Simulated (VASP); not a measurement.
Computed with PBEsol GGA, VASP's PBE PAW potentials (set 64) (plane waves; VASP).

The input files of a VASP run:

**INCAR**
```
SYSTEM = LiNbO3
PREC = Accurate; ENCUT = 520; LREAL = .False.
LASPH = .True.
EDIFF = 1E-6; NELM = 100; ALGO = Normal
LMAXMIX = 4
ISMEAR = 0; SIGMA = 0.05
GGA = PS
IBRION = 2; NSW = 60; ISIF = 3
EDIFFG = -0.02
LWAVE = .False.; LCHARG = .False.
```

File KPOINTS:
```
Automatic mesh
0
Gamma
5 5 5
0 0 0
```

POSCAR:
```
LiNbO3
1
    2.5910063143     1.4959181117     4.5453020851
   -2.5910063143     1.4959181117     4.5453020851
   -0.0000000000    -2.9918362234     4.5453020851
Li Nb O
2 2 6
Direct
  0.2500000000   0.2500000000   0.2500000000
  0.7500000000   0.7500000000   0.7500000000
  0.0000000000   0.0000000000   0.0000000000
  0.5000000000   0.5000000000   0.5000000000
  0.1300763473   0.3699236527   0.7500000000
  0.7500000000   0.1300763473   0.3699236527
  0.3699236527   0.7500000000   0.1300763473
  0.8699236527   0.6300763473   0.2500000000
  0.2500000000   0.8699236527   0.6300763473
  0.6300763473   0.2500000000   0.8699236527
```

POTCAR, in this order: Li_sv Nb_sv O (PBE.64 set). Program: vasp_std.

What VASP printed:

**OSZICAR**
```
       N       E                     dE             d eps       ncg     rms          rms(c)
DAV:   1     0.762670259067E+03    0.76267E+03   -0.37272E+04  1520   0.179E+03
DAV:   2    -0.344537994110E+02   -0.79712E+03   -0.77988E+03  2096   0.618E+02
DAV:   3    -0.951075109982E+02   -0.60654E+02   -0.60412E+02  2288   0.157E+02
DAV:   4    -0.999444567828E+02   -0.48369E+01   -0.48324E+01  2704   0.393E+01
DAV:   5    -0.100245095517E+03   -0.30064E+00   -0.30061E+00  2336   0.695E+00    0.268E+01
DAV:   6    -0.832927970345E+02    0.16952E+02   -0.91186E+01  2064   0.570E+01    0.999E+00
DAV:   7    -0.831955417971E+02    0.97255E-01   -0.73896E+00  2624   0.159E+01    0.506E+00
DAV:   8    -0.831695365958E+02    0.26005E-01   -0.54062E-01  2224   0.469E+00    0.195E+00
DAV:   9    -0.831794099971E+02   -0.98734E-02   -0.88149E-02  1992   0.213E+00    0.531E-01
DAV:  10    -0.831814489002E+02   -0.20389E-02   -0.19749E-02  2512   0.905E-01    0.145E-01
DAV:  11    -0.831814692025E+02   -0.20302E-04   -0.22996E-03  2152   0.329E-01    0.388E-02
DAV:  12    -0.831814944020E+02   -0.25200E-04   -0.38117E-04  2280   0.170E-01    0.307E-02
DAV:  13    -0.831814858336E+02    0.85684E-05   -0.61102E-05  2184   0.629E-02    0.402E-03
DAV:  14    -0.831814859377E+02   -0.10404E-06   -0.55538E-06  1856   0.166E-02
   1 F= -.83181486E+02 E0= -.83181486E+02  d E =-.831815E+02
```

### OUTCAR
```
------------------------ aborting loop because EDIFF is reached ----------------------------------------
  FORCE on cell =-STRESS in cart. coord.  units (eV):
  Direction    XX          YY          ZZ          XY          YZ          ZX
  --------------------------------------------------------------------------------------
  Total        0.0920771      0.0920771      0.0600921      0.0000000      0.0000000     -0.0000000
  in kB        1.3956346      1.3956345      0.9108313      0.0000000      0.0000000     -0.0000000
  external PRESSURE =       1.2340335 kB  Pullay stress =       0.0000000 kB
  volume of cell :      105.70
      direct lattice vectors                 reciprocal lattice vectors
     2.591006314  1.495918112  4.545302085     0.192975215  0.111414298  0.073335793
    -2.591006314  1.495918112  4.545302085    -0.192975215  0.111414298  0.073335793
     0.000000000 -2.991836223  4.545302085     0.000000000 -0.222828597  0.073335793
 POSITION                                       TOTAL-FORCE (eV/Angst)
 -----------------------------------------------------------------------------------
      0.00000      0.00000      3.40898        -0.000000      0.000000     -0.000000
      0.00000      0.00000     10.22693        -0.000000      0.000000     -0.000000
      0.00000      0.00000      0.00000        -0.000000      0.000000     -0.000000
      0.00000      0.00000      6.81795        -0.000000      0.000000     -0.000000
     -0.62145     -1.49592      5.68163        -0.002275      0.000000      0.000000
      1.60623      0.20977      5.68163         0.001137     -0.001970     -0.000000
     -0.98478      1.28615      5.68163         0.001137      0.001970     -0.000000
      0.62145      1.49592      7.95428         0.002275      0.000000      0.000000
     -1.60623     -0.20977      7.95428        -0.001137      0.001970     -0.000000
      0.98478     -1.28615      7.95428        -0.001137     -0.001970     -0.000000
 -----------------------------------------------------------------------------------
    total drift:                               -0.000000      0.000000     -0.000000
  FREE ENERGIE OF THE ION-ELECTRON SYSTEM (eV)
  ---------------------------------------------------
  free  energy   TOTEN  =       -83.1814859377 eV

  energy  without entropy=      -83.1814859377  energy(sigma->0) =      -83.18148594

 reached required accuracy - stopping structural energy minimisation
```
(Selected blocks of OUTCAR.)

The structure comes from a measured LiNbO3 entry (R-3c) of the Crystallography Open Database, whose conditions weren't checked. It was relaxed first, which changed the volume by -5 %. The start is the result of an earlier pass. R-3c is the high-temperature paraelectric phase. Symmetry holds Nb at an inversion centre and Li in the plane of its three nearest oxygens here, so the vanishing forces don't show a minimum: the ground state is the polar R3c phase.
